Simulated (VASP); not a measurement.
# Mo2Cl9 (a cell with a defect) in VASP: a series of runs

One crystal, Mo2Cl9 (a cell with a defect), is run at these levels: PBE; tasks: single point.

Program: VASP 6.6.1. These are calculated values, not measurements. Logs are shortened: lines on timing, memory, paths and dates and some standing lists are left out, and cuts for length are marked.

### Step 1. The structure

The cell holds a defect, 11 atoms: a = 6.683 Å, b = 8.595 Å, c = 6.174 Å, α = 90.03°, β = 60.75°, γ = 105.68°.

The cell was built by a generator and needn't be a form met in nature.

### Step 2. Single point, PBE

INCAR reads:

```
SYSTEM = Mo2Cl9
  ALGO = Fast
  EDIFF = 1E-6
  ENCUT = 520
  GGA = PE
  ISIF = 2
  ISMEAR = 1
  LASPH = .TRUE.
  LCHARG = .TRUE.
  LELF = .TRUE.
  LREAL = .FALSE.
  LVHAR = .TRUE.
  LWAVE = .FALSE.
  NBANDS = 56
  NELM = 100
  PREC = Accurate
  SIGMA = 0.15
```

KPOINTS reads:

```
k-points
0
G
  3 2 3
  0 0 0
```

POSCAR reads:

```
Mo2Cl9
1.0
    3.7441430000     -0.7242540000      5.4881060000
   -2.6056710000      8.1902550000      0.0295210000
   -2.7696450000     -0.9043670000      5.4431960000
Mo Cl
2 9
Direct
    0.7116265337      0.7132547375      0.8667917079
    0.2588593974      0.2785765656      0.0947625860
    0.2825267314      0.5443514626      0.2911917100
    0.6798362311      0.4315589445      0.8013115180
    0.8820948511      0.6371612318      0.1356288325
    0.1044310188      0.3791316972      0.8846051387
    0.4583863625      0.7331470056      0.7280327258
    0.4889319458      0.2642431442      0.3228808834
    0.9607220789      0.1581596812      0.4236491507
    0.6591329142      0.9282625550      0.0840393144
    0.3358392778      0.0586532974      0.9399674273
```

Potentials or basis: VASP PAW PBE potentials, release 64 (Mo_sv, Cl).

Launch:

```sh
$ cat potpaw_PBE.64/Mo_sv/POTCAR potpaw_PBE.64/Cl/POTCAR > POTCAR
$ mpirun -np 1 vasp_std > vasp.out
```

OUTCAR:

```text
SYSTEM = Mo2Cl9
   EDIFF = 1E-6
   ENCUT = 520
   GGA = PE
   ISIF = 2
   ISMEAR = 1
   LASPH = .TRUE.
   LREAL = .FALSE.
   NELM = 100
   PREC = Accurate

 ion  position               nearest neighbor table
   1  0.712  0.713  0.867-   7 2.28  10 2.29   4 2.42   5 2.59   3 2.76
   2  0.259  0.279  0.095-   9 2.02  11 2.19   6 2.30   4 2.44   8 2.57   3 2.59
   3  0.283  0.544  0.291-   2 2.59   1 2.76
   4  0.680  0.432  0.801-   1 2.42   2 2.44
   5  0.882  0.637  0.136-   1 2.59
   6  0.104  0.379  0.885-   2 2.30
   7  0.458  0.733  0.728-   1 2.28
   8  0.489  0.264  0.323-   2 2.57
   9  0.961  0.158  0.424-   2 2.02
  10  0.659  0.928  0.084-   1 2.29
  11  0.336  0.059  0.940-   2 2.19

  LATTYP: Found a triclinic cell.
 ALAT       =     6.6829976903
 B/A-ratio  =     0.9238238295
 C/A-ratio  =     1.2860702957
 COS(alpha) =     0.0005563911
 COS(beta)  =     0.2703006492
 COS(gamma) =     0.4885545888

  Lattice vectors:

 A1 = (   3.7441430000,  -0.7242540000,   5.4881060000)
 A2 = (  -2.7696450000,  -0.9043670000,   5.4431960000)
 A3 = (   2.6056710000,  -8.1902550000,  -0.0295210000)

Analysis of symmetry for initial positions (statically):
=====================================================================
 Subroutine PRICEL returns:
 Original cell was already a primitive cell.

 Routine SETGRP: Setting up the symmetry group for a
 triclinic supercell.

 Subroutine GETGRP returns: Found  1 space group operations
 (whereof  1 operations were pure point group operations)
 out of a pool of  2 trial point group operations.

The static configuration has the point symmetry C_1 .

Analysis of symmetry for dynamics (positions and initial velocities):
=====================================================================
 Subroutine PRICEL returns:
 Original cell was already a primitive cell.

 Routine SETGRP: Setting up the symmetry group for a
 triclinic supercell.

 Subroutine GETGRP returns: Found  1 space group operations
 (whereof  1 operations were pure point group operations)
 out of a pool of  2 trial point group operations.

The dynamic configuration has the point symmetry C_1 .

 Subroutine INISYM returns: Found  1 space group operations
 (whereof  1 operations are pure point group operations),
 and found     1 'primitive' translations

----------------------------------------------------------------------------------------

                                     Primitive cell

  volume of cell :     294.2306

  direct lattice vectors                    reciprocal lattice vectors
     3.744143000 -0.724254000  5.488106000     0.151608519  0.047926411  0.085105302
    -2.605671000  8.190255000  0.029521000    -0.003470086  0.120926284  0.018325784
    -2.769645000 -0.904367000  5.443196000    -0.152840570 -0.048977676  0.097808729

  length of vectors
     6.682997690  8.594804815  6.173912519     0.180346878  0.122356209  0.187951058

  position of ions in fractional coordinates (direct lattice)
     0.711626534  0.713254738  0.866791708
     0.258859397  0.278576566  0.094762586
     0.282526731  0.544351463  0.291191710
     0.679836231  0.431558944  0.801311518
     0.882094851  0.637161232  0.135628832
     0.104431019  0.379131697  0.884605139
     0.458386363  0.733147006  0.728032726
     0.488931946  0.264243144  0.322880883
     0.960722079  0.158159681  0.423649151
     0.659132914  0.928262555  0.084039314
     0.335839278  0.058653297  0.939967427

  ion indices of the primitive-cell ions
   primitive index   ion index
                 1           1
                 2           2
                 3           3
                 4           4
                 5           5
                 6           6
                 7           7
                 8           8
                 9           9
                10          10
                11          11

----------------------------------------------------------------------------------------

 KPOINTS: k-points

Automatic generation of k-mesh.
 Grid dimensions read from file:
 generate k-points for:    3    2    3

 Generating k-lattice:

  Cartesian coordinates                     Fractional coordinates (reciprocal lattice)
     0.050536173  0.015975470  0.028368434     0.333333333  0.000000000  0.000000000
    -0.001735043  0.060463142  0.009162892     0.000000000  0.500000000  0.000000000
    -0.050946857 -0.016325892  0.032602910     0.000000000  0.000000000  0.333333333

  Length of vectors
     0.060115626  0.061178105  0.062650353

  Shift w.r.t. Gamma in fractional coordinates (k-lattice)
     0.000000000  0.000000000  0.000000000

 Subroutine IBZKPT returns following result:
 ===========================================

 Found     10 irreducible k-points:

 Following reciprocal coordinates:
            Coordinates               Weight
  0.000000  0.000000  0.000000      1.000000
  0.333333 -0.000000  0.000000      2.000000
  0.000000  0.500000 -0.000000      1.000000
  0.333333  0.500000  0.000000      2.000000
 -0.000000 -0.000000  0.333333      2.000000
  0.333333  0.000000  0.333333      2.000000
 -0.333333 -0.000000  0.333333      2.000000
 -0.000000  0.500000  0.333333      2.000000
  0.333333  0.500000  0.333333      2.000000
 -0.333333  0.500000  0.333333      2.000000
   k-points           NKPTS =     10   k-points in BZ     NKDIM =     10   number of bands    NBANDS=     56
   number of dos      NEDOS =    301   number of ions     NIONS =     11
   total plane-waves  NPLWV = 153600
   dimension x,y,z NGX =    50 NGY =   64 NGZ =   48
   dimension x,y,z NGXF=   100 NGYF=  128 NGZF=   96
   ions per type =               2   9
   NGX,Y,Z   is equivalent  to a cutoff of  12.44, 12.38, 12.93 a.u.
   NGXF,Y,Z  is equivalent  to a cutoff of  24.88, 24.76, 25.85 a.u.
 SYSTEM =  Mo2Cl9
   PREC   = accura    normal or accurate (medium, high low for compatibility)
   ISTART =      0    job   : 0-new  1-cont  2-samecut
   ICHARG =      2    charge: 1-file 2-atom 10-const
   ISPIN  =      1    spin polarized calculation?
   LNONCOLLINEAR =      F non collinear calculations
   LSORBIT =      F    spin-orbit coupling
   LASPH  =      T    aspherical Exc in radial PAW
   ENCUT  =  520.0 eV  38.22 Ry    6.18 a.u.  12.43 15.98 11.48*2*pi/ulx,y,z
   NELM   =    100;   NELMIN=  2; NELMDL= -5     # of ELM steps
   EDIFF  = 0.1E-05   stopping-criterion for ELM
   LREAL  =      F    real-space projection
   EDIFFG = 0.1E-04   stopping-criterion for IOM
   NSW    =      0    number of steps for IOM
   IBRION =     -1    ionic relax: 0-MD 1-quasi-New 2-CG
   NFREE  =      0    steps in history (QN), initial steepest desc. (CG)
   ISIF   =      2    stress and relaxation
   ISYM   =      2    0-nonsym 1-usesym 2-fastsym
   POTIM  = 0.5000    time-step for ionic-motion
   TEBEG  =    0.0;   TEEND  =   0.0 temperature during run
   PSTRESS=    0.0 pullay stress
   NELECT =      91.0000    total number of electrons
   NUPDOWN=      -1.0000    fix difference up-down
   EMIN   =  10.00;   EMAX   =-10.00  energy-range for DOS
   EFERMI =   0.00;   METHOD = LEGACY
   ISMEAR =     1;   SIGMA  =   0.15  broadening in eV -4-tet -1-fermi 0-gaus
   EFERMI_NEDOS =   21; number of points for ismear=-14 and -15
   IALGO  =     68    algorithm
   IMIX   =      4    mixing-type and parameters
     AMIX     =   0.40;   BMIX     =  1.00
     AMIX_MAG =   1.60;   BMIX_MAG =  1.00
  volume/ion in A,a.u.               =      26.75       180.51
  Fermi-wavevector in a.u.,A,eV,Ry     =   1.107115  2.092144 16.676707  1.225703
  Thomas-Fermi vector in A             =   2.243625
   LORBIT       =      0    0 simple, 1 ext, 2 COOP (PROOUT), +10 PAW based schemes
   GGA     = PE    functional components
   LHFCALC =     F    Hartree Fock is set to
   AEXX    =    0.0000 exact exchange contribution
   IVDW    =     0    specifies the selected vdW correction
   LEPSILON=     F    determine dielectric tensor
   LRPA    =     F    only Hartree local field effects (RPA)
 non-spin polarized calculation
 RMM-DIIS sequential band-by-band and
 Methfessel and Paxton  Order N= 1 SIGMA  =   0.15
  energy-cutoff  :      520.00
  volume of cell :      294.23
 maximum number of plane-waves:      7938
 NGX is ok and might be reduce to    50
   NGX = 25   NGY = 31   NGZ = 23

 number of electron      91.0000002 magnetization

 Free energy of the ion-electron system (eV)
  ---------------------------------------------------
  ext. energy  EPLUGINS =         0.00000000
  ---------------------------------------------------
  free energy    TOTEN  =       -43.09561010 eV

  energy without entropy =      -43.07527000  energy(sigma->0) =      -43.08883007

 E-fermi :   2.1187     XC(G=0):  -8.3279

 val. band max:        2.0952958238   @ k =   0.0000   0.0000   0.0000
 cond. band min:       2.1322342288   @ k =   0.3333   0.5000   0.3333
 fundamental gap:      0.0369384050
 Fermi energy:         2.1187384702

 k-point     1 :       0.0000    0.0000    0.0000
  band No.  band energies     occupation
      1     -60.5944      2.00000
      2     -60.0671      2.00000
      3     -34.8745      2.00000
      4     -34.6772      2.00000
      5     -34.6201      2.00000
      6     -34.2731      2.00000
[... 48 lines left out ...]
     55       6.1562      0.00000
     56       8.4293      0.00000

 k-point     2 :       0.3333   -0.0000    0.0000
  band No.  band energies     occupation
      1     -60.5944      2.00000
      2     -60.0671      2.00000
      3     -34.8745      2.00000
      4     -34.6772      2.00000
      5     -34.6201      2.00000
      6     -34.2732      2.00000
[... 48 lines left out ...]
     55       6.6188      0.00000
     56       8.8635      0.00000
[... 411 lines left out ...]
     55       6.6975      0.00000
     56       8.7777      0.00000

 k-point    10 :      -0.3333    0.5000    0.3333
  band No.  band energies     occupation
      1     -60.5944      2.00000
      2     -60.0671      2.00000
      3     -34.8745      2.00000
      4     -34.6772      2.00000
      5     -34.6201      2.00000
      6     -34.2732      2.00000
[... 48 lines left out ...]
     55       6.9346      0.00000
     56       9.1034      0.00000

------------------------ aborting loop because EDIFF is reached ----------------------------------------

  FORCE on cell =-STRESS in cart. coord.  units (eV):
  Direction    XX          YY          ZZ          XY          YZ          ZX
  --------------------------------------------------------------------------------------
  -------------------------------------------------------------------------------------
  Total        9.0851859      5.0869019     -7.1654146      3.0362776      2.9547334     -1.1818703
  in kB       49.4716739     27.6997691    -39.0179201     16.5334797     16.0894458     -6.4356527
  external PRESSURE =      12.7178410 kB  Pullay stress =       0.0000000 kB

 VOLUME and BASIS-vectors are now :
 -----------------------------------------------------------------------------
  energy-cutoff  :      520.00
  volume of cell :      294.23
      direct lattice vectors                 reciprocal lattice vectors
     3.744143000 -0.724254000  5.488106000     0.151608519  0.047926411  0.085105302
    -2.605671000  8.190255000  0.029521000    -0.003470086  0.120926284  0.018325784
    -2.769645000 -0.904367000  5.443196000    -0.152840570 -0.048977676  0.097808729

 POSITION                                       TOTAL-FORCE (eV/Angst)
 -----------------------------------------------------------------------------------
     -1.59478      4.54244      8.64465        -2.843238     -1.875515      0.875873
     -0.01913      2.00843      1.94468         3.381089      3.425960      0.678625
     -1.16708      3.99041      3.15162         1.227646      0.684153     -0.485702
     -0.79844      2.31752      8.10545         0.677709      0.978866     -0.270270
      1.26681      4.45699      5.59809         0.100913      1.211282     -1.522326
     -3.04693      2.22954      5.39940         0.422039     -1.141216      1.139086
     -2.21047      5.01426      6.50014         0.829873      0.168809      0.704629
      0.24784      1.51810      4.44862        -0.190551     -0.435467     -0.812174
      2.01161      0.21643      7.58322        -4.699277     -2.711172      0.215848
     -0.18362      7.04933      4.10224         0.592713      0.089928      0.115538
     -1.49878     -0.61292      6.96128         0.501081     -0.395629     -0.639126
 -----------------------------------------------------------------------------------
    total drift:                                0.000291      0.000336      0.000311

  FREE ENERGIE OF THE ION-ELECTRON SYSTEM (eV)
  ---------------------------------------------------
  free  energy   TOTEN  =       -43.0956101033 eV

  energy  without entropy=      -43.0752700003  energy(sigma->0) =      -43.08883007
```

Wall time 7 min (1 thread of Intel Xeon Platinum 8375C at 2.90GHz (Ice Lake), shared host); peak memory 0.42 GiB.

What came out:

| Item | Value |
| --- | --- |
| Free energy | -43.0956 eV |
| Pressure | 1.3 GPa |
| Largest force | 5.430 eV/Å |
| Band gap on the k mesh | none (metal or under the smearing width) |

Forces on the atoms (eV/Å):
```
Mo  -2.843 -1.876  0.876
Mo   3.381  3.426  0.679
Cl   1.228  0.684 -0.486
Cl   0.678  0.979 -0.270
Cl   0.101  1.211 -1.522
Cl   0.422 -1.141  1.139
Cl   0.830  0.169  0.705
Cl  -0.191 -0.435 -0.812
Cl  -4.699 -2.711  0.216
Cl   0.593  0.090  0.116
Cl   0.501 -0.396 -0.639
```

Caveat: the k mesh is coarse (spacing up to 0.39 Å⁻¹), so the values aren't converged; an odd number of electrons without spin polarisation forces a metal; a magnetic or distorted state may lie lower.

### Step 3. Single point, PBE

This run uses another cell than the first one, of 27.32 Å³/atom, 1.022 times its volume.

INCAR reads:

```
PREC = Accurate
ENCUT = 520
EDIFF = 1E-7
ISMEAR = 1
SIGMA = 0.15
LREAL = False
LASPH = True
NELM = 100
ALGO = Fast
ISIF = 2
LWAVE = False
LCHARG = False
GGA = PE
NBANDS = 56
```

KPOINTS reads:

```
Automatic mesh
0
Gamma
  3 2 3
```

POSCAR reads:

```
Mo2Cl9
1.0
    3.7708040000     -0.7294110000      5.5271840000
   -2.6242250000      8.2485750000      0.0297310000
   -2.7893670000     -0.9108070000      5.4819550000
Mo Cl
2 9
Direct
    0.7056013484      0.7073725297      0.8704346578
    0.2663007258      0.2834713214      0.0941591099
    0.2834066393      0.5465659006      0.2843444368
    0.6766699030      0.4357365045      0.8102877636
    0.8906609100      0.6401350165      0.1153184247
    0.1072346977      0.3800862248      0.8766649400
    0.4629544131      0.7244427595      0.7189859033
    0.4838907404      0.2634931773      0.3276391225
    0.9432867694      0.1543314099      0.4594315410
    0.6626279779      0.9286111937      0.0735731511
    0.3360452547      0.0588760251      0.9352763023
```

Potentials or basis: VASP PAW PBE potentials, release 64 (Mo_sv, Cl).

Launch:

```sh
$ cat potpaw_PBE.64/Mo_sv/POTCAR potpaw_PBE.64/Cl/POTCAR > POTCAR
$ mpirun -np 1 vasp_std > vasp.out
```

Wall time 5 min (1 thread of Intel Xeon Platinum 8375C at 2.90GHz (Ice Lake), shared host); peak memory 0.44 GiB.

It converged, with:

```yaml
Free_energy: -43.8804 eV
Pressure: -1.2 GPa
Largest_force: 3.352 eV/Å
Band_gap_on_the_k_mesh: none (metal or under the smearing width)
```

Forces in eV/Å, atoms in the order of the input:
```
Mo  -3.018 -1.108  0.948
Mo  -0.328  0.178  0.526
Cl   1.280  0.650 -0.391
Cl   0.862  0.353 -0.399
Cl  -0.050  1.155 -1.473
Cl   0.388 -1.448  1.654
Cl   0.771  0.285  0.780
Cl  -0.075 -0.229 -1.018
Cl  -0.283 -0.064 -0.299
Cl   0.620 -0.103  0.052
Cl  -0.165  0.331 -0.380
```

Stress tensor (GPa, compression positive):
```
 0.44 -0.32 -0.25
-0.32  0.77  2.04
-0.25  2.04 -4.78
```

Levels at points of the mesh, in eV from the Fermi level:
```csv
k point,band 41,band 42,band 43,band 44,band 45,band 46,band 47,band 48,band 49,band 50
"(0.00, 0.00, 0.00)",-1.58,-1.45,-1.16,-1.09,-0.17,-0.09,-0.05,0.22,0.40,0.51
"(0.00, 0.50, 0.00)",-1.58,-1.51,-1.27,-1.10,-0.12,-0.11,0.05,0.15,0.44,0.49
```

Caveat: the k mesh is coarse (spacing up to 0.39 Å⁻¹), so the values aren't converged; an odd number of electrons without spin polarisation forces a metal; a magnetic or distorted state may lie lower.

[end of part 1 of 2]
